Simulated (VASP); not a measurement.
# TiSn3O8 in VASP: single point with PBEsol

Aim: the single point of TiSn3O8 with PBEsol.

All numbers are computed with VASP 6.6.1; they aren't measurements. Logs are shortened: lines on timing, memory, paths and dates and some standing lists are left out, and cuts for length are marked.

## 1. The cell of the first run

The typed cell holds 72 atoms: a = 9.463 Å, b = 9.462 Å, c = 9.450 Å, α = 90.00°, β = 90.00°, γ = 90.00°.

## 2. Single point, PBEsol

Contents of INCAR:

```
ALGO = Normal
EDIFF = 1E-7
ENCUT = 520
GGA = PS
ISIF = 2
ISMEAR = -1
ISYM = 0
LASPH = True
LCHARG = False
LREAL = Auto
LWAVE = False
NBANDS = 348
NCORE = 4
NELM = 100
PREC = Accurate
SIGMA = 0.05
```

Contents of KPOINTS:

```
Automatic mesh
0
Gamma
  1 1 1
  0.25 0.25 0.25
```

Contents of POSCAR:

```
TiSn3O8
1.0
    9.4626188108      0.0000000000      0.0000000000
    0.0000000000      9.4624981890      0.0000000000
    0.0000000000      0.0000000000      9.4503945939
Ti Sn O
6 18 48
Direct
    0.0109020000      0.0112620000      0.0025770000
    0.0024770000      0.0028320000      0.3283430000
    0.5153840000      0.5157450000      0.6669210000
    0.2478750000      0.2482310000      0.5060550000
    0.2586400000      0.2589940000      0.8193390000
    0.7588210000      0.7591780000      0.8424230000
    0.0005180000      0.0008760000      0.6673470000
    0.9984550000      0.4991280000      0.9969380000
    0.0005940000      0.4970010000      0.3342730000
    0.0004170000      0.4973400000      0.6676570000
    0.4987730000      0.9988130000      0.9969370000
    0.4966450000      0.0009520000      0.3342740000
    0.4969800000      0.0007680000      0.6676560000
    0.4989090000      0.4992630000      0.9948220000
    0.4961810000      0.4965380000      0.3371450000
    0.2469670000      0.2473240000      0.1664750000
    0.2471820000      0.7501740000      0.1662350000
    0.2475830000      0.7500760000      0.5001020000
    0.2476860000      0.7499810000      0.8328160000
    0.7498180000      0.2475420000      0.1662350000
    0.7497190000      0.2479470000      0.5001050000
    0.7496240000      0.2480460000      0.8328140000
    0.7501020000      0.7504570000      0.1656100000
    0.7523740000      0.7527290000      0.5010030000
    0.1484840000      0.1488390000      0.9960180000
    0.1485140000      0.1488770000      0.3404330000
    0.1555240000      0.1558850000      0.6655130000
    0.1531090000      0.6496330000      0.9992850000
    0.1547670000      0.6480730000      0.3333030000
    0.1467600000      0.6557070000      0.6666540000
    0.6492680000      0.1534760000      0.9992840000
    0.6477050000      0.1551380000      0.3333030000
    0.6553340000      0.1471300000      0.6666540000
    0.6542690000      0.6546280000      0.9910260000
    0.6514690000      0.6518230000      0.3347620000
    0.6527090000      0.6530770000      0.6720490000
    0.3423670000      0.3427210000      0.9892700000
    0.3415740000      0.3419280000      0.3419920000
    0.3405540000      0.3409040000      0.6644580000
    0.3487170000      0.8438910000      0.9994570000
    0.3470360000      0.8454180000      0.3330170000
    0.3405940000      0.8524070000      0.6666260000
    0.8435410000      0.3490680000      0.9994550000
    0.8450640000      0.3473920000      0.3330180000
    0.8520600000      0.3409480000      0.6666280000
    0.8471370000      0.8474950000      0.9917150000
    0.8510940000      0.8514480000      0.3317870000
    0.8452060000      0.8455620000      0.6756260000
    0.0947550000      0.3990670000      0.1650970000
    0.1009810000      0.3962850000      0.5008290000
    0.1015940000      0.3968680000      0.8327850000
    0.0927830000      0.9080350000      0.1662480000
    0.0912690000      0.9030750000      0.4916720000
    0.0947460000      0.9059070000      0.8427900000
    0.5937200000      0.4005800000      0.1656430000
    0.5962170000      0.4055220000      0.5111510000
    0.5939510000      0.4029200000      0.8214520000
    0.5975330000      0.9043850000      0.1661690000
    0.5950370000      0.9023330000      0.5008410000
    0.5996730000      0.8984100000      0.8318370000
    0.3987100000      0.0951110000      0.1650970000
    0.3959160000      0.1013260000      0.5008280000
    0.3964980000      0.1019370000      0.8327850000
    0.4002070000      0.5940610000      0.1656420000
    0.4051610000      0.5965720000      0.5111520000
    0.4025620000      0.5943100000      0.8214520000
    0.9076780000      0.0931410000      0.1662470000
    0.9027080000      0.0916240000      0.4916750000
    0.9055470000      0.0951020000      0.8427920000
    0.9040230000      0.5978830000      0.1661690000
    0.9019710000      0.5953880000      0.5008440000
    0.8980470000      0.6000220000      0.8318350000
```

Potentials or basis: VASP PAW PBE potentials, release 64 (Ti_sv, Sn_d, O).

Started as:

```console
> cat potpaw_PBE.64/Ti_sv/POTCAR potpaw_PBE.64/Sn_d/POTCAR potpaw_PBE.64/O/POTCAR > POTCAR
> mpirun -np 4 vasp_std > vasp.out
```

OUTCAR:

```text
EDIFF = 1E-7
   ENCUT = 520
   GGA = PS
   ISIF = 2
   ISMEAR = -1
   ISYM = 0
   LASPH = True
   LREAL = Auto
   NELM = 100
   PREC = Accurate

 ion  position               nearest neighbor table
   1  0.011  0.011  0.003-  25 1.84  69 1.98  54 1.98  67 1.99  52 1.99  46 2.19   7 3.17
   2  0.002  0.003  0.328-  26 1.96  52 1.97  67 1.97  53 1.99  68 1.99  47 2.03   7 3.20
   3  0.515  0.516  0.667-  36 1.84  66 1.96  57 1.96  65 1.96  56 1.96  39 2.34  14 3.11  15 3.13

   4  0.248  0.248  0.506-  39 1.94  27 1.95  62 1.97  50 1.97  38 1.99  26 2.05  16 3.21
   5  0.259  0.259  0.819-  39 1.83  37 1.96  63 1.98  51 1.98  27 2.00  25 2.23  16 3.28
   6  0.759  0.759  0.842-  46 1.84  48 1.95  34 1.98  60 2.00  72 2.00  36 2.15  23 3.06  24 3.23

   7  0.001  0.001  0.667-  27 2.07  48 2.08  53 2.09  68 2.09  54 2.09  69 2.09   1 3.17   2 3.20
                            24 3.67  22 3.68  19 3.68  18 3.69  21 3.69
   8  0.998  0.499  0.997-  43 2.04  28 2.04  70 2.06  72 2.06  49 2.06  51 2.07  10 3.11   9 3.19
                            22 3.69  19 3.69  23 3.70  17 3.71  20 3.71  16 3.71
   9  0.001  0.497  0.334-  44 2.04  29 2.04  49 2.05  71 2.05  70 2.07  50 2.07  10 3.15   8 3.19
                            16 3.68  21 3.69  18 3.69  17 3.70  20 3.70  24 3.72  23 3.73
  10  0.000  0.497  0.668-  45 2.04  30 2.04  71 2.05  51 2.06  72 2.07  50 2.07   8 3.11   9 3.15
                            19 3.69  22 3.69  18 3.70  21 3.70  24 3.72
  11  0.499  0.999  0.997-  40 2.04  31 2.04  58 2.06  60 2.06  61 2.06  63 2.07  13 3.11  12 3.19
                            19 3.69  22 3.69  23 3.70  20 3.71  17 3.71  16 3.71
  12  0.497  0.001  0.334-  41 2.04  32 2.04  61 2.05  59 2.05  58 2.07  62 2.07  13 3.15  11 3.19
                            16 3.68  18 3.69  21 3.70  20 3.70  17 3.70  24 3.72  23 3.73
  13  0.497  0.001  0.668-  42 2.04  33 2.04  59 2.05  63 2.06  60 2.07  62 2.07  11 3.11  12 3.15
                            22 3.69  19 3.69  21 3.70  18 3.70  24 3.72
  14  0.499  0.499  0.995-  55 2.07  64 2.07  34 2.08  57 2.08  66 2.08  37 2.10   3 3.11  15 3.24
                            22 3.69  19 3.69  23 3.73  20 3.73  17 3.73  16 3.74
  15  0.496  0.497  0.337-  38 2.07  55 2.07  64 2.07  35 2.08  56 2.08  65 2.08   3 3.13  14 3.24
                            21 3.70  18 3.70  16 3.70  20 3.73  17 3.73
  16  0.247  0.247  0.166-  49 2.03  61 2.03  25 2.08  38 2.09  37 2.11  26 2.11   4 3.21   5 3.28
                             9 3.68  12 3.68  15 3.70   8 3.71  11 3.71  14 3.74
  17  0.247  0.750  0.166-  28 2.05  41 2.05  29 2.05  40 2.05  64 2.07  52 2.09  19 3.15  18 3.16
                             9 3.70  12 3.70   8 3.71  11 3.71  15 3.73  14 3.73
  18  0.248  0.750  0.500-  30 2.05  29 2.05  42 2.05  41 2.05  53 2.07  65 2.08  19 3.14  17 3.16
                             7 3.69  12 3.69   9 3.69  15 3.70  10 3.70  13 3.70
  19  0.248  0.750  0.833-  30 2.04  28 2.04  42 2.04  40 2.05  54 2.07  66 2.08  18 3.14  17 3.15
                             7 3.68  11 3.69   8 3.69  14 3.69  10 3.69  13 3.69
  20  0.750  0.248  0.166-  31 2.05  44 2.05  32 2.05  43 2.05  55 2.07  67 2.09  22 3.15  21 3.16
                            12 3.70   9 3.70  11 3.71   8 3.71  15 3.73  14 3.73
  21  0.750  0.248  0.500-  33 2.05  32 2.05  45 2.05  44 2.05  68 2.07  56 2.08  22 3.14  20 3.16
[... 53 lines left out ...]
  71  0.902  0.595  0.501-  10 2.05   9 2.05  24 2.05
  72  0.898  0.600  0.832-   6 2.00   8 2.06  10 2.07

IMPORTANT INFORMATION: All symmetrisations will be switched off!
[... 238 lines left out ...]
  Thomas-Fermi vector in A             =   2.584870
   LORBIT       =      0    0 simple, 1 ext, 2 COOP (PROOUT), +10 PAW based schemes
   GGA     = PS    functional components
   LHFCALC =     F    Hartree Fock is set to
   AEXX    =    0.0000 exact exchange contribution
   IVDW    =     0    specifies the selected vdW correction
   LEPSILON=     F    determine dielectric tensor
   LRPA    =     F    only Hartree local field effects (RPA)
 non-spin polarized calculation
  energy-cutoff  :      520.00
  volume of cell :      846.19
 maximum number of plane-waves:     22783
 NGX is ok and might be reduce to    70
   NGX = 35   NGY = 35   NGZ = 35

 number of electron     612.0000031 magnetization

 Free energy of the ion-electron system (eV)
  ---------------------------------------------------
  ext. energy  EPLUGINS =         0.00000000
  ---------------------------------------------------
  free energy    TOTEN  =      -523.77773578 eV

  energy without entropy =     -523.77773578  energy(sigma->0) =     -523.77773578

 E-fermi :   6.5653     XC(G=0): -11.4758

 val. band max:        5.4066837137   @ k =  -0.2500  -0.2500   0.2500
 cond. band min:       7.7445261692   @ k =   0.2500   0.2500   0.2500
 fundamental gap:      2.3378424556
 Fermi energy:         6.5653293613

 k-point     1 :       0.2500    0.2500    0.2500
  band No.  band energies     occupation
      1     -51.0560      2.00000
      2     -51.0512      2.00000
      3     -50.9470      2.00000
      4     -50.9455      2.00000
      5     -50.9347      2.00000
      6     -50.8823      2.00000
[... 1273 lines left out ...]
    317       8.6153      0.00000
    318       8.6508      0.00000
 [bands above 318 left out]

------------------------ aborting loop because EDIFF is reached ----------------------------------------

  FORCE on cell =-STRESS in cart. coord.  units (eV):
  Direction    XX          YY          ZZ          XY          YZ          ZX
  --------------------------------------------------------------------------------------
  -------------------------------------------------------------------------------------
  Total        3.0561582      3.0547291      4.6025124      5.4141004     -0.0232438     -0.0404391
  in kB        5.7865448      5.7838389      8.7144193     10.2510839     -0.0440099     -0.0765675
  external PRESSURE =       6.7616010 kB  Pullay stress =       0.0000000 kB

 VOLUME and BASIS-vectors are now :
 -----------------------------------------------------------------------------
  energy-cutoff  :      520.00
  volume of cell :      846.19
      direct lattice vectors                 reciprocal lattice vectors
     9.462618811  0.000000000  0.000000000     0.105678990  0.000000000  0.000000000
     0.000000000  9.462498189  0.000000000     0.000000000  0.105680337  0.000000000
     0.000000000  0.000000000  9.450394594     0.000000000  0.000000000  0.105815687

 POSITION                                       TOTAL-FORCE (eV/Angst)
 -----------------------------------------------------------------------------------
      0.10316      0.10657      0.02435        -0.037285     -0.036211     -0.018956
      0.02344      0.02680      3.10297        -0.008805     -0.006857      0.015587
      4.87688      4.88024      6.30267        -0.019677     -0.023838     -0.009665
      2.34555      2.34889      4.78242        -0.017226     -0.015644     -0.017061
      2.44741      2.45073      7.74308        -0.073055     -0.069755      0.110795
      7.18043      7.18372      7.96123        -0.035280     -0.034935     -0.099380
[... 64 lines left out ...]
      8.53501      5.63386      4.73317        -0.009285      0.008919     -0.000538
      8.49788      5.67771      7.86117        -0.018443      0.030573      0.013176
 -----------------------------------------------------------------------------------
    total drift:                                0.068995      0.098162     -0.032567

  FREE ENERGIE OF THE ION-ELECTRON SYSTEM (eV)
  ---------------------------------------------------
  free  energy   TOTEN  =      -523.7777357775 eV

  energy  without entropy=     -523.7777357772  energy(sigma->0) =     -523.77773578
```

Wall time 14 min (4 MPI ranks of AMD EPYC 7R13 (Zen 3), shared host); peak memory 0.38 GiB.

Results:

```
Free energy            : -523.7777 eV
Pressure               : 0.7 GPa
Largest force          : 0.150 eV/Å
Band gap on the k mesh : 2.34 eV
```

Forces on the atoms (eV/Å):
```
Ti  -0.037 -0.036 -0.019
Ti  -0.009 -0.007  0.016
Ti  -0.020 -0.024 -0.010
Ti  -0.017 -0.016 -0.017
Ti  -0.073 -0.070  0.111
Ti  -0.035 -0.035 -0.099
Sn  -0.017 -0.013  0.001
Sn   0.010 -0.004 -0.001
Sn   0.009 -0.002  0.000
Sn   0.005  0.005 -0.001
Sn  -0.005  0.010 -0.002
Sn   0.000  0.005 -0.001
Sn   0.002  0.004 -0.001
Sn   0.007  0.010 -0.004
Sn   0.007  0.005  0.012
Sn  -0.002 -0.001 -0.009
Sn   0.004 -0.003 -0.003
Sn   0.006  0.007  0.004
Sn   0.009 -0.014  0.002
Sn   0.001  0.001  0.001
Sn  -0.003  0.012  0.005
Sn  -0.008  0.009  0.000
Sn   0.005  0.012  0.007
Sn   0.010  0.003  0.000
O    0.050  0.048 -0.017
O   -0.008 -0.007 -0.001
O    0.004  0.004  0.002
O   -0.012 -0.013 -0.003
O   -0.016 -0.011 -0.001
O   -0.003 -0.015 -0.003
O   -0.012 -0.011 -0.003
O   -0.009 -0.015 -0.001
O   -0.018 -0.003 -0.004
O   -0.024 -0.026  0.008
O   -0.028 -0.027 -0.007
O    0.023  0.023  0.026
O   -0.001 -0.001  0.012
O    0.025  0.024  0.010
O    0.046  0.044 -0.061
O    0.002  0.006  0.003
O    0.012  0.012  0.002
O   -0.002  0.009 -0.004
O    0.007  0.002  0.003
O    0.012  0.011  0.002
O    0.009 -0.002 -0.003
O    0.068  0.067  0.057
O    0.019  0.017 -0.004
O    0.016  0.017  0.028
O    0.007 -0.017 -0.003
O    0.017 -0.015  0.002
O    0.029 -0.016 -0.017
O    0.008 -0.014 -0.001
O    0.006  0.014 -0.001
O   -0.011 -0.004 -0.004
O    0.002 -0.010  0.005
O   -0.002 -0.016 -0.008
O    0.001 -0.007 -0.001
O    0.012 -0.007 -0.002
O    0.008 -0.009  0.002
O    0.031 -0.019  0.013
O   -0.018  0.007 -0.004
O   -0.012  0.016  0.003
O   -0.013  0.029 -0.017
O   -0.009  0.001  0.005
O   -0.015 -0.003 -0.007
O   -0.010 -0.001 -0.001
O   -0.013  0.009  0.001
O    0.013  0.006  0.000
O   -0.003 -0.009 -0.004
O   -0.008  0.012 -0.003
O   -0.009  0.009 -0.001
O   -0.018  0.031  0.013
```

Levels at points of the mesh, in eV from the valence-band top:
| k point | band 303 | band 304 | band 305 | band 306 | band 307 | band 308 | band 309 | band 310 |
| --- | --- | --- | --- | --- | --- | --- | --- | --- |
| (0.25, 0.25, 0.25) | -0.40 | -0.34 | -0.27 | 0.00 | 2.34 | 2.62 | 2.75 | 2.78 |

Caveat: the PAW data sets were made with another functional, which shifts forces and pressure a little; spin-orbit coupling is left out, which moves the levels of the heavy elements; a shifted mesh leaves out Γ, where band edges can lie. A k mesh can miss the band edges.
